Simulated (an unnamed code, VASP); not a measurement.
# SnO in two plane-wave programs

One calculation is typed for both programs; each brings its own data sets. How far apart do they land? The cell is generated by rule, not measured, and may not be a known phase. The cell is taken from a series of runs on this material, whose earlier steps may have relaxed, scaled, displaced or heated it; both programs get it as it stands.

Program: the unnamed code. Level of theory: plane waves, with VASP 6.6.1 beside it; PBEsol. Results are calculated unless marked as measured.

The structure was built from a prototype and need not be the compound's stable phase.

## (1) Starting point

It takes space group P4mm (No. 99, tetragonal). Conventional cell: a = 3.081 Å, b = 3.081 Å, c = 3.081 Å, α = 90.00°, β = 90.00°, γ = 90.00°. Nearest to Sn lie 8 O at 2.64 to 2.69 Å. O has 8 Sn at 2.64 to 2.69 Å nearest. Farther neighbours and most contacts between anions are not listed.

## (2) the unnamed code: single point, PBEsol, pair 1

The unnamed code runs on its default PAW (the set named soft_2) files.

A single point takes one fixed geometry, so differences don't come from the geometry; what else differs is listed under the comparison.

Input file input.yaml:

```yaml
crystal:
  lattice:
    - [3.0805550157, 0.0, 0.0]
    - [0.0, 3.0805550157, 0.0]
    - [0.0, 0.0, 3.0805550157]
  atoms:
    - { symbol: Sn, position: [0.0, 0.001749994, 0.0] }
    - { symbol: O, position: [0.5, 0.4870153268, 0.5] }
kpoints:
  mp_grid: { grid: [12, 12, 12] }
hamiltonian:
  xc: pbesol
scf:
  occupations: { method: methfessel_paxton, width: 0.15 }
output:
  forces: true
  stress: true
  eigenvalues: true
```

Started as:

```console
> dft run input.yaml --threads 4 --pin off --max-ram 7168MiB --backend cpu --events-out ev --progress --plain --runs-dir out
```

Numbers of over 12 decimals in the logs are rounded to 6 here.

The log of the run:

```text
Engine: dft, aarch64-unknown-linux-gnu
Pseudopotentials: kind: paw
Pseudopotential: Sn, paw, valence charge 14, recommended cutoff 420 eV (normal), Sn.paw
Pseudopotential: O, paw, valence charge 6, recommended cutoff 420 eV (normal), O.paw
Functional definition: PBEsol
  exchange = pbesol_x
  correlation = pbesol_c
Crystal: 2 atoms, lattice volume = 29.234 Å³
Basis set: ecut = 420 eV, 587 PW (Γ), exchange–correlation on 48×48×48 points (8 copies of the dense FFT grid, shifted against one another)
Bands: 14, of which v1, the nominal top of the filled ones, is band 10 counted from 1 (9 counted from 0)
Symmetry: 8 space group operations
Space group: P4mm (ITA 99), of the structure as read, at distance tolerance 3.1e-5 Å
k-points: 196 of 1728 (time reversal used)
Non-local potential: Sn, projectors of the file, l = 0: 2, l = 1: 2, l = 2: 2, l = 3: 2
Non-local potential: O, projectors of the file, l = 0: 2, l = 1: 2, l = 2: 1
PAW form: soft (Blöchl's): semilocal exchange-correlation on the pseudo side does not see the compensation charge
PAW frozen core: Sn, regenerated for the run's functional, and the local potential with it (the file was generated under x = pbe(κ = 0.804, μ = 0.219515), c = pbe(β = 0.066725))
PAW frozen core: O, regenerated for the run's functional, and the local potential with it (the file was generated under x = pbe(κ = 0.804, μ = 0.219515), c = pbe(β = 0.066725))
PAW one-centre angular grid: Sn, 590 points (default); XC on 64 Gauss nodes
PAW one-centre angular grid: O, 110 points (default); XC on 64 Gauss nodes
Initial density: superposition of atomic densities (neutral atoms: chi_scale 0, normalization atom), corrected by the library's trained network
Initial wavefunctions: pseudopotential atomic-orbital guess
Functional: x = pbesol(κ = 0.804, μ = 0.123457), c = pbesol(β = 0.046)
SCF iter   1: F=—  HF=-6509.230035 eV  |F-HF|=—  |Δ(HF+E_count)|=         —  Δρ=1.14e-2  dr2=3.04e-2  ethr=1.77e-3  ⟨swp⟩=5.0  Hψ=13788  notcnv=0
preconditioner: auto → none  [insulator: Δε(μ)=0.259 eV  Ē_g=20.018 eV  σ=0.150 eV  W_gap=0.60  n_scr=6 (ndim 8)  ℏωp=30.7 eV  f_vac=0.000  D(μ)=0.16/eV (n_scr^D=0)  ε∞_Penn≈3.4]
SCF iter   2: F=—  HF=-6509.222079 eV  |F-HF|=—  |Δ(HF+E_count)|=   7.96e-3  S|Δr|=    0.00e0  Δρ=3.69e-3  dr2=4.11e-3  ethr=1.52e-4  ⟨swp⟩=1.6  Hψ=4693  notcnv=0
SCF iter   3: F=—  HF=-6509.221351 eV  |F-HF|=—  |Δ(HF+E_count)|=   7.28e-4  S|Δr|=    0.00e0  Δρ=5.22e-4  dr2=8.18e-5  ethr=2.06e-5  ⟨swp⟩=2.0  Hψ=3120  notcnv=0
SCF iter   4: F=—  HF=-6509.221351 eV  |F-HF|=—  |Δ(HF+E_count)|=   2.51e-7  S|Δr|=    0.00e0  Δρ=1.12e-4  dr2=2.60e-6  ethr=4.09e-7  ⟨swp⟩=1.7  Hψ=3044  notcnv=0
SCF iter   5: F=—  HF=-6509.221352 eV  |F-HF|=—  |Δ(HF+E_count)|=   6.88e-7  S|Δr|=    0.00e0  Δρ=2.33e-5  dr2=1.55e-7  ethr=1.30e-8  ⟨swp⟩=2.5  Hψ=4748  notcnv=0
SCF iter   6: F=-6509.221352 eV  HF=-6509.221352 eV  |F-HF|=5.83e-9  |Δ(HF+E_count)|=   3.60e-8  S|Δr|=    0.00e0  Δρ=6.58e-6  dr2=4.41e-9  ethr=5.00e-10  ⟨swp⟩=5.0  Hψ=11655  notcnv=0
SCF 1 converged in 6 iterations: F = -6509.221352 eV  dr2 = 4.41e-9
  greatest PAW one-centre occupation: 0.993 electrons in one spin orbital (limit 2), on the Sn atom at site 0 (counted from 0), in its partial waves of l = 2
SCF converged after 6 iterations
Stability not checked: this state was not tested for a lower state beside it, because cold or Methfessel-Paxton smearing, or corrected tetrahedra, fill the levels in a way that the test cannot read (fill_not_monotonic; see scf.lower_state_search)
Free energy (F): -6509.221352 eV
Harris-Foulkes:  -6509.221352 eV  (|F-HF|=5.83e-9)
Internal energy: -6509.221212 eV  (E = F + TS)
E sigma→0 (E₀):  -6509.221317 eV
Entropy (-TS):   -0.000140 eV (-0.070 meV/atom)
Fermi energy:    12.045588 eV
--- Per-component energies (eV) ---
  E_band       = -40.482082
  E_kinetic    = 358.641860
  E_local      = -890.596305  (includes V_loc(G=0)·N_el)
  E_nonlocal   = 17.178455
  E_hartree    = 524.341450
  E_xc         = -453.568216
  E_vxc        = -191.864935  (∫ρ·V_xc dr)
  E_paw        = -4212.383524  (= ΣΔE_a)
  E_vpaw       = -382.526540  (= ΣTr[D̂ρ^β])
  E_aug_tail   = 0.002313  (compensation charges beyond the density's cutoff)
  E_ewald      = -1853.157373
  E_core_change = 0.320128  (= ΣΔE_core)
  E_smearing   = -0.000140  (= −TS)
  E_closure    = -0.000000  (closes the sum)
  Σ components = -6509.221352   (vs F -6509.221352, Δ=0.00e0)
--- Forces (eV/Å), atoms counted from 1 ---
  atom   1  Sn    -0.00000000     0.16899602     0.00000000
  atom   2  O     -0.00000000    -0.16897180     0.00000000
  max |Σ_I F_I| component: 2.42e-5 eV/Å
--- Stress (GPa, compression-positive) ---
        0.004583      -0.000000       0.000000
       -0.000000       0.060094       0.000000
        0.000000       0.000000       0.004583
  P = ⅓ Tr σ = 0.0231 GPa (0.231 kbar)
--- Band table (eV; the first three rows and the last of 196) ---
  k-point 0: bands = [... 6 lower, 4.4657, 9.2755, 9.2755, 9.2831, 19.8035, 19.9626, 20.2400, 20.2400]
  k-point 1: bands = [... 6 lower, 4.3609, 9.3051, 9.3242, 9.3325, 18.5203, 19.8838, 20.1940, 20.3541]
  k-point 2: bands = [... 6 lower, 4.0689, 9.4124, 9.4596, 9.4695, 16.9694, 19.9344, 20.0532, 20.4167]
  k-point 195: bands = [... 6 lower, 8.4294, 8.4294, 8.4429, 10.8764, 11.8227, 11.8363, 11.8363, 24.4892]
```

Wall time 1.6 s (4 threads of Arm Neoverse V2, shared host).

The run ends at a pressure of 0.02 GPa, with forces up to 0.17 eV/Å.

## (3) VASP: single point, PBEsol, pair 1

The same cell, functional, mesh and smearing now go to VASP, with its own data sets.

Lines of VASP's logs that name or quote its potential files are left out.

Input file INCAR:

```
SYSTEM = SnO
PREC = Accurate
ENCUT = 600
EDIFF = 1E-06
NELM = 120
ISMEAR = 1
SIGMA = 0.15
LREAL = .FALSE.
ALGO = Normal
GGA = PS
NBANDS = 16
LORBIT = 11
LWAVE = .FALSE.
LCHARG = .FALSE.
ISIF = 2
LASPH = .TRUE.
GGA_COMPAT = .FALSE.
```

Input file POSCAR:

```
SnO
1.0
    3.0805550157      0.0000000000      0.0000000000
    0.0000000000      3.0805550157      0.0000000000
    0.0000000000      0.0000000000      3.0805550157
Sn O
1 1
Direct
    0.0000000000      0.0017499940      0.0000000000
    0.5000000000      0.4870153268      0.5000000000
```

Input file KPOINTS:

```
Automatic mesh
0
Gamma
12 12 12
0 0 0
```

PAW data sets: Sn_d and O (PBE family, release 64).

Started as:

```console
> mpirun -np 1 vasp_std
```

The log of the run:

```text
[banner, memory and clock lines left out]
running    1 mpi-ranks, on    1 nodes
 distrk:  each k-point on    1 cores,    1 groups
 distr:  one band on    1 cores,    1 groups

 POSCAR found type information on POSCAR SnO
 POSCAR found :  2 types and       2 ions
|                                                                             |
|               ----> ADVICE to this user running VASP <----                  |
|                                                                             |
|     You enforced a specific xc type in the INCAR file but a different       |
|     [... a line on the potential file left out ...]
|     I HOPE YOU KNOW WHAT YOU ARE DOING!                                     |
|                                                                             |

 LDA part: xc-table for (Slater+PW92), standard interpolation
 POSCAR, INCAR and KPOINTS ok, starting setup
 FFT: planning ... GRIDC
 FFT: planning ... GRID_SOFT
 FFT: planning ... GRID
 WAVECAR not read
 entering main loop
       N       E                     dE             d eps       ncg     rms          rms(c)
DAV:   1     0.148106811200E+03    0.14811E+03   -0.11391E+04  6528   0.214E+03
DAV:   2    -0.252352208640E+00   -0.14836E+03   -0.14256E+03  7224   0.445E+02
DAV:   3    -0.120182328571E+02   -0.11766E+02   -0.11704E+02  7144   0.103E+02
DAV:   4    -0.122436861211E+02   -0.22545E+00   -0.22541E+00  7640   0.152E+01
DAV:   5    -0.122499445615E+02   -0.62584E-02   -0.62584E-02  7976   0.242E+00    0.725E+00
DAV:   6    -0.108920200930E+02    0.13579E+01   -0.95365E+00  7552   0.423E+01    0.461E+00
DAV:   7    -0.106690734774E+02    0.22295E+00   -0.14055E+00  7624   0.751E+00    0.128E+00
DAV:   8    -0.106406291921E+02    0.28444E-01   -0.14243E-01  7512   0.332E+00    0.239E-01
DAV:   9    -0.106401560600E+02    0.47313E-03   -0.40593E-03  7944   0.654E-01    0.818E-02
DAV:  10    -0.106401412003E+02    0.14860E-04   -0.36235E-04  8352   0.334E-01    0.212E-02
DAV:  11    -0.106401394738E+02    0.17265E-05   -0.11977E-04  8032   0.183E-01    0.230E-02
DAV:  12    -0.106401297679E+02    0.97059E-05   -0.23095E-05  7832   0.673E-02    0.236E-03
DAV:  13    -0.106401298833E+02   -0.11542E-06   -0.14369E-06  4880   0.113E-02
   1 F= -.10640130E+02 E0= -.10640081E+02  d E =-.147933E-03
```

From OUTCAR (step 3):

```text
ion  position               nearest neighbor table
   1  0.000  0.002  0.000-   2 2.64   2 2.64   2 2.64   2 2.64   2 2.69   2 2.69   2 2.69   2 2.69

  LATTYP: Found a simple cubic cell.
 ALAT       =     3.0805550157

 Subroutine GETGRP returns: Found  8 space group operations
 (whereof  8 operations were pure point group operations)

The static configuration has the point symmetry C_4v.

 Found    196 irreducible k-points:

   k-points           NKPTS =    196   k-points in BZ     NKDIM =    196   number of bands    NBANDS=     16

   dimension x,y,z NGX =    28 NGY =   28 NGZ =   28
   dimension x,y,z NGXF=    56 NGYF=   56 NGZF=   56

   ENCUT  =  600.0 eV  44.10 Ry    6.64 a.u.   6.15  6.15  6.15*2*pi/ulx,y,z

   NELECT =      20.0000    total number of electrons

 k-points in reciprocal lattice and weights: Automatic mesh
   0.00000000  0.00000000  0.00000000       0.001
   0.08333333  0.00000000  0.00000000       0.002
   0.00000000  0.08333333  0.00000000       0.001
   0.16666667  0.00000000  0.00000000       0.002
   0.00000000  0.16666667  0.00000000       0.001
   0.25000000  0.00000000  0.00000000       0.002
   0.00000000  0.25000000  0.00000000       0.001
   0.33333333  0.00000000  0.00000000       0.002
   0.00000000  0.33333333  0.00000000       0.001
[...]
0.50000000  0.41666667  0.50000000       0.001
   0.50000000  0.50000000  0.50000000       0.001

 average (electrostatic) potential at core
       1 -98.2226       2 -66.2663

 E-fermi :   8.6558

 k-point     1 :       0.0000    0.0000    0.0000
  band No.  band energies     occupation
    ...
      6      -9.6635      2.00000
      7       1.0789      2.00000
      8       5.8887      2.00000
      9       5.8887      2.00000
     10       5.8962      2.00000
     11      16.4198      0.00000
     12      16.5816      0.00000
     13      16.8541      0.00000
     14      16.8541      0.00000
     15      17.0190      0.00000
    ...

 k-point     2 :       0.0833    0.0000    0.0000
  band No.  band energies     occupation
    ...
      6      -9.6175      2.00000
      7       0.9738      2.00000
      8       5.9171      2.00000
      9       5.9371      2.00000
     10       5.9453      2.00000
     11      15.1345      0.00000
     12      16.4997      0.00000
     13      16.8073      0.00000
     14      16.9708      0.00000
     15      18.3169      0.00000
    ...

 k-point     3 :       0.0000    0.0833    0.0000
  band No.  band energies     occupation
    ...
      6      -9.6176      2.00000
      7       0.9745      2.00000
      8       5.9250      2.00000
      9       5.9369      2.00000
     10       5.9369      2.00000
     11      15.1160      0.00000
     12      16.6647      0.00000
     13      16.8079      0.00000
     14      16.8079      0.00000
     15      18.3328      0.00000
    ...

  Total       -0.0084408      0.0011621     -0.0084408     -0.0000000     -0.0000000      0.0000000
  in kB       -0.4626031      0.0636872     -0.4626031     -0.0000000     -0.0000000      0.0000000
  external PRESSURE =      -0.2871730 kB  Pullay stress =       0.0000000 kB

  energy-cutoff  :      600.00
  volume of cell :       29.23
      direct lattice vectors                 reciprocal lattice vectors
     3.080555016  0.000000000  0.000000000     0.324616829  0.000000000  0.000000000
     0.000000000  3.080555016  0.000000000     0.000000000  0.324616829  0.000000000
     0.000000000  0.000000000  3.080555016     0.000000000  0.000000000  0.324616829

 POSITION                                       TOTAL-FORCE (eV/Angst)
 -----------------------------------------------------------------------------------
      0.00000      0.00539      0.00000         0.000000      0.165465      0.000000
      1.54028      1.50028      1.54028        -0.000000     -0.165465     -0.000000
 -----------------------------------------------------------------------------------
    total drift:                               -0.000000      0.000259      0.000001

  FREE ENERGIE OF THE ION-ELECTRON SYSTEM (eV)
  ---------------------------------------------------
  free  energy   TOTEN  =       -10.6401298833 eV

  energy  without entropy=      -10.6399819507  energy(sigma->0) =      -10.64008057

 total charge
# of ion       s       p       d       tot
------------------------------------------
    1        1.399   0.622  10.029  12.051
    2        1.588   3.258   0.000   4.846
--------------------------------------------------
tot          2.987   3.880  10.029  16.896

[... 3 further parts left out ...]
```

The run ends at a pressure of -0.03 GPa, with forces up to 0.17 eV/Å.

## (4) Differences

Known differences besides the potentials themselves: the cutoff is 420 eV in the unnamed code and 600 eV in VASP; the unnamed code makes its cores anew for this functional, VASP keeps those of its PBE data sets. Total energies have different zeros and are not compared.

Both answers:

```csv
quantity,unnamed code,VASP,difference
pressure (GPa),0.02,-0.03,+0.05
```

Forces (eV/Å; atoms numbered as in POSCAR):

```csv
atom,"unnamed code x, y, z","VASP x, y, z"
Sn1,"0.000, 0.169, 0.000","0.000, 0.165, 0.000"
O2,"0.000, -0.169, 0.000","0.000, -0.165, 0.000"
```

The forces differ by 2.0 meV/Å r.m.s., which is 2.1 % of the r.m.s. force of 0.096 eV/Å (both taken over all components).

## (5) VASP: single point, PBEsol, pair 2

A single point takes one fixed geometry, so differences don't come from the geometry; what else differs is listed under the comparison.

INCAR is that of step 3.

Input file POSCAR:

```
SnO
1.0
    3.0805550157      0.0000000000      0.0000000000
    0.0000000000      3.0805550157      0.0000000000
    0.0000000000      0.0000000000      3.0805550157
Sn O
1 1
Direct
    0.0000000000      0.0034999880      0.0000000000
    0.5000000000      0.4740306537      0.5000000000
```

KPOINTS is that of step 3.

Started as:

```console
> mpirun -np 1 vasp_std
```

The log of the run:

```text
[banner, memory and clock lines left out]
running    1 mpi-ranks, on    1 nodes
[...]
[... a notice as in an earlier step ...]

 LDA part: xc-table for (Slater+PW92), standard interpolation
 POSCAR, INCAR and KPOINTS ok, starting setup
[...]
entering main loop
       N       E                     dE             d eps       ncg     rms          rms(c)
DAV:   1     0.147819363248E+03    0.14782E+03   -0.11393E+04  6536   0.214E+03
DAV:   2    -0.428674163382E+00   -0.14825E+03   -0.14241E+03  7264   0.444E+02
DAV:   3    -0.120288526836E+02   -0.11600E+02   -0.11544E+02  7128   0.103E+02
DAV:   4    -0.122517565133E+02   -0.22290E+00   -0.22287E+00  7712   0.152E+01
[...]
DAV:  11    -0.106512991518E+02    0.31557E-05   -0.11218E-04  8104   0.180E-01    0.218E-02
DAV:  12    -0.106512909377E+02    0.82141E-05   -0.20063E-05  7896   0.617E-02    0.251E-03
DAV:  13    -0.106512910585E+02   -0.12081E-06   -0.14471E-06  4664   0.115E-02
   1 F= -.10651291E+02 E0= -.10651250E+02  d E =-.122862E-03
```

OUTCAR, selected parts (step 5):

```text
  Total       -0.0045675      0.0340086     -0.0045675      0.0000000     -0.0000000     -0.0000000
  in kB       -0.2503249      1.8638577     -0.2503249      0.0000000     -0.0000000     -0.0000000
  external PRESSURE =       0.4544026 kB  Pullay stress =       0.0000000 kB

 POSITION                                       TOTAL-FORCE (eV/Angst)
 -----------------------------------------------------------------------------------
      0.00000      0.01078      0.00000        -0.000000      0.325080     -0.000000
      1.54028      1.46028      1.54028         0.000000     -0.325080      0.000000
 -----------------------------------------------------------------------------------
    total drift:                               -0.000000      0.000453      0.000002

  FREE ENERGIE OF THE ION-ELECTRON SYSTEM (eV)
  ---------------------------------------------------
  free  energy   TOTEN  =       -10.6512910585 eV

  energy  without entropy=      -10.6511681965  energy(sigma->0) =      -10.65125010

[... 2 parts as in an earlier step ...]

[... 1 further part left out ...]
[key lines of the parts left out:]
E-fermi :   8.6645
```

The run ends at a pressure of 0.05 GPa, with forces up to 0.33 eV/Å.

[end of part 1 of 2]

[Lines on the potential files, build, host, timing and source positions are cut from VASP's logs without a mark.]

[Logs are printed without paths, hosts, clocks, repeated set-up lines and the standing remarks that a program may print on its own settings, such as how far it seeks lower states.]

[Hosts, paths, dates, database ids (printed as entryN), source tags and the programs' standing remarks are cut or masked in the printed files.]

[VASP runs that did not converge can be left out without a line of their own.]
